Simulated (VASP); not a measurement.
A run of VASP 6.6.1 is set up as follows.

The input INCAR:

```
SYSTEM = ZrBr3
PREC = Normal
ENCUT = 520
EDIFF = 1E-4
ISMEAR = 0
SIGMA = 0.15
LREAL = .FALSE.
LASPH = .TRUE.
NELM = 60
ALGO = Fast
ISIF = 3
LWAVE = .FALSE.
LCHARG = .FALSE.
GGA = PE
IBRION = 2
NSW = 24
EDIFFG = -0.08
```

KPOINTS

```
regular mesh
0
G
  3 3 3
  0 0 0
```

Contents of POSCAR:

```
ZrBr3
1.0
    6.6777631700      0.0000000000      0.0000000000
   -3.3388815900      5.7831125500      0.0000000000
    0.0000000000      0.0000000000      6.1159098900
Zr Br
2 6
Direct
    0.0000000000      0.0000000000      0.0000000000
    0.0000000000      0.0000000000      0.5000000000
    0.3249999900      0.0000000000      0.2500000000
    0.3249999900      0.3249999900      0.7500000000
    0.0000000000      0.3249999900      0.2500000000
    0.6750000100      0.0000000000      0.7500000000
    0.6750000100      0.6750000100      0.2500000000
    0.0000000000      0.6750000100      0.7500000000
```

Potentials or basis: VASP PAW PBE potentials, release 64 (Zr_sv, Br).

Launch:

```console
$ cat potpaw_PBE.64/Zr_sv/POTCAR potpaw_PBE.64/Br/POTCAR > POTCAR
$ mpirun -np 1 vasp_std > vasp.out
```

(1) Predict the relaxed volume.

(2) Predict the relaxed cell.

(3) Estimate the space group after relaxing (to 0.05 Å).

## Answers

(1) 34.09 Å³/atom.

(2) a = 7.076 Å, b = 7.076 Å, c = 6.289 Å, α = 90.00°, β = 90.00°, γ = 120.00°.

(3) P6_3/mcm (No. 193).

Caveat: the volume moved by over 15 % at a fixed basis, so the end points are rough.

The PBE cell relaxation behind this (8 atoms in its input) needed 3.5 min (wall time) on one MPI rank of Intel Xeon Platinum 8259CL (Skylake/Cascade Lake). The host was shared with other jobs.
